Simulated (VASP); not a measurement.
# ZnBr₂: screened Coulomb integrals of an active space by constrained RPA

ZnBr₂, molecule in box, 3 atoms in the cell. PBE, constrained RPA for the effective Coulomb interaction; PAW potentials Br_GW, Zn_GW (PBE set).

Room added around the molecule (Å): 8; Target states: HOMO-1 to LUMO+2; Empty bands asked for: 332; Cutoff of the response function (eV): 80.

## Input

INCAR.step1:
```
SYSTEM = ZnBr2
ENCUT = 350 ; PREC = Accurate
ISMEAR = -1 ; SIGMA = 0.02
LASPH = .TRUE. ; EDIFF = 1E-7
GGA = PE ; ALGO = Normal
NELM = 150 ; LWAVE = .TRUE.
LCHARG = .FALSE.
```

INCAR.step2, as INCAR.step1 but for:
```
- NELM = 150
+ NELM = 40
+ NELMIN = 12
+ NBANDS = 345
+ LOPTICS = .TRUE.
```

INCAR.step3:
```
ENCUT    = 350            # plane-wave cutoff, eV
PREC     = Accurate       # precision mode
ISMEAR   = -1             # smearing method
SIGMA    = 0.02           # smearing width, eV
LASPH    = T              # aspherical terms in the spheres
GGA      = PE             # functional
ALGO     = CRPA           # electronic algorithm
NBANDS   = 348            # bands
ENCUTGW  = 80             # cutoff of the response function
PRECFOCK = Fast         
LOCALIZED_BASIS= BLOCH        
LWAVE    = F              # write WAVECAR
LCHARG   = F              # write CHGCAR
NCRPA_BANDS= 12 13 14 15 16
NTARGET_STATES= 12 13 14 15 16
```

KPOINTS:
```
k-points
0
Gamma
  1 1 1
```

POSCAR:
```
ZnBr2
1.0
    9.9600000000      0.0000000000      0.0000000000
    0.0000000000     11.7200000000      0.0000000000
    0.0000000000      0.0000000000      9.4600000000
Br Zn
2 1
Direct
    0.5983232900      0.6586177500      0.5772885800
    0.4016767100      0.3413822500      0.4227114200
    0.4997991900      0.5001279900      0.4998995800
```

Commands (each step's output is kept before the next begins):
```
cat potpaw_PBE.64/Br_GW/POTCAR potpaw_PBE.64/Zn_GW/POTCAR > POTCAR
cp INCAR.step1 INCAR
mpirun -np 4 vasp_std > vasp.out
cp INCAR.step2 INCAR
mpirun -np 4 vasp_std > vasp.out
cp INCAR.step3 INCAR
mpirun -np 4 vasp_std > vasp.out
```

## Result

- Screened Coulomb integral, mean over all pairs of target states (eV): 5.55
- Bare Coulomb integral, mean over all pairs (eV): 6.53

Target levels:

| Band | Energy (eV) | Occupation |
|---|---|---|
| 12 | -6.75 | 1.00 |
| 13 | -6.75 | 1.00 |
| 14 | -2.30 | 0.00 |
| 15 | -0.74 | 0.00 |
| 16 | -0.73 | 0.00 |

Screened density-density integrals (eV):

| Band | 12 | 13 | 14 | 15 | 16 |
|---|---|---|---|---|---|
| 12 | 6.41 | 5.87 | 5.48 | 5.18 | 5.35 |
| 13 | 5.87 | 6.40 | 5.48 | 5.31 | 5.21 |
| 14 | 5.48 | 5.48 | 5.66 | 5.46 | 5.50 |
| 15 | 5.18 | 5.31 | 5.46 | 5.86 | 5.33 |
| 16 | 5.35 | 5.21 | 5.50 | 5.33 | 5.95 |

Screened exchange integrals (eV):

| Band | 12 | 13 | 14 | 15 | 16 |
|---|---|---|---|---|---|
| 12 | 6.41 | 0.27 | 0.13 | 0.07 | 0.23 |
| 13 | 0.27 | 6.40 | 0.13 | 0.23 | 0.07 |
| 14 | 0.13 | 0.13 | 5.66 | 0.48 | 0.48 |
| 15 | 0.07 | 0.23 | 0.48 | 5.86 | 0.29 |
| 16 | 0.23 | 0.07 | 0.48 | 0.29 | 5.95 |

Bare density-density integrals (eV):

| Band | 12 | 13 | 14 | 15 | 16 |
|---|---|---|---|---|---|
| 12 | 8.03 | 7.36 | 6.44 | 5.76 | 5.97 |
| 13 | 7.36 | 8.03 | 6.44 | 5.92 | 5.80 |
| 14 | 6.44 | 6.44 | 6.80 | 6.47 | 6.52 |
| 15 | 5.76 | 5.92 | 6.47 | 7.03 | 6.41 |
| 16 | 5.97 | 5.80 | 6.52 | 6.41 | 7.16 |

Limits: bands 12 and 13 have equal energies, and equal levels are mixed arbitrarily, so single integrals with them aren't fixed.

VASP 6.6.1 took 92 s on 4 cores (Intel Xeon Platinum 8488C (Sapphire Rapids)), a shared host.
